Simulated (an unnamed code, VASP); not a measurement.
# Cross-check of AlN between VASP and the unnamed code, part 2 of 2

Wanted: the spread between two codes on one cell, functional and k mesh. Of the first pair: The cell is taken from a series of runs on this material, whose earlier steps may have relaxed, scaled, displaced or heated it; both programs get it as it stands.

VASP 6.6.1 and the unnamed code.

So far: Set-up; VASP: relaxation of cell and atoms, PBEsol; the unnamed code: relaxation of cell and atoms, PBEsol; Comparison; the unnamed code: relaxation, PBEsol.

## Step 6: VASP: single point, PBEsol, pair 2

Level of this step: PBEsol; plane waves and PAW (Al, N) (VASP).

The same cell, functional, mesh and smearing now go to VASP, with its own data sets.

Contents of INCAR:

```
SYSTEM = AlN
PREC = Accurate
ENCUT = 600
EDIFF = 1E-06
NELM = 120
ISMEAR = -1
SIGMA = 0.02
LREAL = .FALSE.
ALGO = Normal
GGA = PS
NBANDS = 14
LORBIT = 11
LWAVE = .FALSE.
LCHARG = .FALSE.
ISIF = 2
LASPH = .TRUE.
GGA_COMPAT = .FALSE.
EFERMI = MIDGAP
KPAR = 2
```

Contents of POSCAR:

```
AlN
1.0
    3.1274952633      0.0000000000      0.0000000000
   -1.5637476316      2.7084903482      0.0000000000
    0.0000000000      0.0000000000      4.8836957400
Al N
2 2
Direct
    0.3333332128      0.6666665462      0.0035656470
    0.6666665462      0.3333332128      0.5035656470
    0.6666665462      0.3333332128      0.1163723530
    0.3333332128      0.6666665462      0.6163723530
```

Contents of KPOINTS:

```
Automatic mesh
0
Gamma
10 10 6
0 0 0
```

Potentials, in the order of the species: Al and N (PBE family, release 64).

Launch:

```console
> mpirun -np 2 vasp_std
```

Numbers of over 12 decimals in the logs are rounded to 6 here.

Log:

```text
[banner, memory and clock lines left out]
running    2 mpi-ranks, on    1 nodes
[...]
[... a notice as in an earlier step ...]

 LDA part: xc-table for (Slater+PW92), standard interpolation
 POSCAR, INCAR and KPOINTS ok, starting setup
[...]
entering main loop
       N       E                     dE             d eps       ncg     rms          rms(c)
DAV:   1     0.508443770746E+02    0.50844E+02   -0.81968E+03  1568   0.115E+03
DAV:   2    -0.313621050614E+02   -0.82206E+02   -0.74406E+02  2126   0.224E+02
DAV:   3    -0.357520201707E+02   -0.43899E+01   -0.43714E+01  2108   0.557E+01
DAV:   4    -0.357834718703E+02   -0.31452E-01   -0.31445E-01  1772   0.519E+00
[...]
DAV:  10    -0.312998335458E+02   -0.40283E-03   -0.19231E-03  1754   0.312E-01    0.164E-01
DAV:  11    -0.312997281087E+02    0.10544E-03   -0.22123E-04  2054   0.119E-01    0.338E-02
DAV:  12    -0.312997274259E+02    0.68279E-06   -0.72217E-06  1946   0.250E-02
   1 F= -.31299727E+02 E0= -.31299727E+02  d E =0.000000E+00
```

OUTCAR, selected parts (step 6):

```text
  Total       -0.0446760     -0.0446760      1.4719506     -0.0000000      0.0000000      0.0000000
  in kB       -1.7302657     -1.7302657     57.0074052     -0.0000000      0.0000000      0.0000000
  external PRESSURE =      17.8489579 kB  Pullay stress =       0.0000000 kB

 POSITION                                       TOTAL-FORCE (eV/Angst)
 -----------------------------------------------------------------------------------
     -0.00000      1.80566      0.01741         0.000000      0.000000      0.001676
      1.56375      0.90283      2.45926        -0.000000     -0.000000      0.001676
      1.56375      0.90283      0.56833         0.000000     -0.000000     -0.001676
     -0.00000      1.80566      3.01018        -0.000000      0.000000     -0.001676
 -----------------------------------------------------------------------------------
    total drift:                                0.000246      0.000427     -0.001271

  FREE ENERGIE OF THE ION-ELECTRON SYSTEM (eV)
  ---------------------------------------------------
  free  energy   TOTEN  =       -31.2997274259 eV

  energy  without entropy=      -31.2997274259  energy(sigma->0) =      -31.29972743

[... 1 part as in an earlier step ...]

[... 2 further parts left out ...]
[key lines of the parts left out:]
E-fermi :   8.3569
```

The run ends at a pressure of 1.78 GPa, with forces up to 0.0017 eV/Å.

## Step 7: Differences

What differs besides the data sets and the points named for the pairs above, as far as they apply: the unnamed code's pressure holds a Pulay correction, VASP's none. Total energies have different zeros and are not compared.

The two programs side by side:

```csv
quantity,unnamed code,VASP,difference
pressure (GPa),1.94,1.78,+0.15
gap on the k mesh (eV),4.049,4.065,-0.015
```

A gap on the mesh is an upper bound, since the band edges may lie between its points.

## Step 8: unnamed code: relaxation, PBEsol

This run makes the geometry at which the two programs are then compared. The cell compared in this pair holds 41.60 Å³, against 41.37 Å³ for the pair before.

The structure compared here is the end of the unnamed-code relaxation.

Contents of input.yaml:

```yaml
crystal:
  lattice:
    - [3.121261695, 0.0, 0.0]
    - [-1.5606308475, 2.7030919197, 0.0]
    - [0.0, 0.0, 4.93352937]
  atoms:
    - { symbol: Al, position: [0.3333333, 0.6666667, 0.0009582] }
    - { symbol: Al, position: [0.6666667, 0.3333333, 0.5009582] }
    - { symbol: "N", position: [0.6666667, 0.3333333, 0.1189798] }
    - { symbol: "N", position: [0.3333333, 0.6666667, 0.6189798] }
kpoints:
  mp_grid: { grid: [10, 10, 6] }
scf:
  occupations: { method: fermi_dirac, width: 0.02 }
hamiltonian:
  xc: pbesol
  pseudopotentials: { kind: paw, paw: { folder: soft_1 }, xc_functional: pbe }
basis:
  ecutwfc: 600
output:
  forces: true
  stress: true
relax:
  f_tol: 0.005
  max_steps: 70
  cell: { stress_tol: 0.02, p_target: 0, fix: [c, alpha, beta, gamma] }
```

Launch:

```console
> dft run input.yaml --threads 4 --pin off --max-ram 10240MiB --backend cpu --events-out ev --progress --plain --runs-dir out
```

Log:

```text
[...]
Crystal: 4 atoms, lattice volume = 41.624 Å³
Basis set: ecut = 600 eV, 1387 PW (Γ), exchange–correlation on 50×50×80 points (8 copies of the dense FFT grid, shifted against one another)
Bands: 12, of which v1, the nominal top of the filled ones, is band 8 counted from 1 (7 counted from 0)
Symmetry: 4 space group operations
k-points: 124 of 600 (time reversal used)
[...]
--- Relaxed structure (4 steps of the walk, 4 accepted, 1 SCFs on fresh bases) ---
[...]
cell:  # Å, volume = 41.5975 Å³
    - [3.120249, 0, 0]
    - [-1.560125, 2.702215, 0]
    - [0, 0, 4.93352937]
  atoms:
    - { symbol: Al, position: [0.333333, 0.666667, 0.00219463] }
    - { symbol: Al, position: [0.666667, 0.333333, 0.502195] }
    - { symbol: N, position: [0.666667, 0.333333, 0.117743] }
    - { symbol: N, position: [0.333333, 0.666667, 0.617743] }
[key lines of the parts left out:]
SCF converged after 8 iterations
Free energy (F): -1811.927086 eV
Fermi energy:    9.217251 eV
P = ⅓ Tr σ = 0.9998 GPa (9.998 kbar)
```

Together with a second run for the bands (not shown), it took 11 s on 4 threads of Arm Neoverse V2, shared host.

## Step 9: VASP: single point, PBEsol, pair 3

The same cell, functional, mesh and smearing now go to VASP, with its own data sets.

INCAR is that of step 6.

Contents of POSCAR:

```
AlN
1.0
    3.1202491229      0.0000000000      0.0000000000
   -1.5601245614      2.7022150066      0.0000000000
    0.0000000000      0.0000000000      4.9335293700
Al N
2 2
Direct
    0.3333332254      0.6666665588      0.0021946288
    0.6666665588      0.3333332254      0.5021946288
    0.6666665588      0.3333332254      0.1177433712
    0.3333332254      0.6666665588      0.6177433712
```

KPOINTS is that of step 6.

Launch:

```console
> mpirun -np 2 vasp_std
```

Log:

```text
[... set-up lines as in an earlier step ...]
 entering main loop
       N       E                     dE             d eps       ncg     rms          rms(c)
DAV:   1     0.527142520132E+02    0.52714E+02   -0.81258E+03  1568   0.115E+03
DAV:   2    -0.313886270946E+02   -0.84103E+02   -0.76288E+02  2244   0.226E+02
DAV:   3    -0.357453027427E+02   -0.43567E+01   -0.43354E+01  2126   0.549E+01
DAV:   4    -0.357774262184E+02   -0.32123E-01   -0.32120E-01  1748   0.521E+00
[...]
DAV:  10    -0.313116537508E+02   -0.38584E-03   -0.17420E-03  1778   0.305E-01    0.163E-01
DAV:  11    -0.313115554043E+02    0.98346E-04   -0.19738E-04  2072   0.113E-01    0.341E-02
DAV:  12    -0.313115545518E+02    0.85241E-06   -0.68835E-06  1916   0.243E-02
   1 F= -.31311555E+02 E0= -.31311555E+02  d E =0.000000E+00
```

Parts of OUTCAR (step 9):

```text
  Total       -0.0424909     -0.0424909      0.7446955     -0.0000000     -0.0000000      0.0000000
  in kB       -1.6365884     -1.6365884     28.6828568     -0.0000000     -0.0000000      0.0000000
  external PRESSURE =       8.4698934 kB  Pullay stress =       0.0000000 kB

 POSITION                                       TOTAL-FORCE (eV/Angst)
 -----------------------------------------------------------------------------------
     -0.00000      1.80148      0.01083         0.000000      0.000000      0.001090
      1.56012      0.90074      2.47759         0.000000      0.000000      0.001090
      1.56012      0.90074      0.58089        -0.000000     -0.000000     -0.001090
     -0.00000      1.80148      3.04766        -0.000000      0.000000     -0.001090
 -----------------------------------------------------------------------------------
    total drift:                                0.000220      0.000381     -0.000571

  FREE ENERGIE OF THE ION-ELECTRON SYSTEM (eV)
  ---------------------------------------------------
  free  energy   TOTEN  =       -31.3115545518 eV

  energy  without entropy=      -31.3115545518  energy(sigma->0) =      -31.31155455

[... 1 part as in an earlier step ...]

[... 2 further parts left out ...]
[key lines of the parts left out:]
E-fermi :   8.2347
```

The run ends at a pressure of 0.85 GPa, with forces up to 0.0011 eV/Å.

## Step 10: Comparison

Both answers:

```csv
quantity,unnamed code,VASP,difference
pressure (GPa),1.00,0.85,+0.15
gap on the k mesh (eV),4.078,4.094,-0.015
```

A gap on the mesh is an upper bound, since the band edges may lie between its points.

## Step 11: What came out

- difference in volume (relaxation of cell and atoms, PBEsol): 0.043 %
- difference in gap on the k mesh (single point, PBEsol, pair 2): -0.015 eV
- difference in gap on the k mesh (single point, PBEsol, pair 3): -0.015 eV

The difference in gap on the k mesh is -0.015 eV (single point, PBEsol, pair 3), within the 0.08 eV picked in this series as the mark of a large difference. 4 further pairs of this series are not shown here. How closely two codes agree says nothing of how well the functional describes the real material.

[Lines on the potential files, build, host, timing and source positions are cut from VASP's logs without a mark.]

[Logs are printed without paths, hosts, clocks, repeated set-up lines and the standing remarks that a program may print on its own settings, such as how far it seeks lower states.]

[Hosts, paths, dates, database ids (printed as entryN), source tags and the programs' standing remarks are cut or masked in the printed files.]

[VASP runs that did not converge can be left out without a line of their own.]
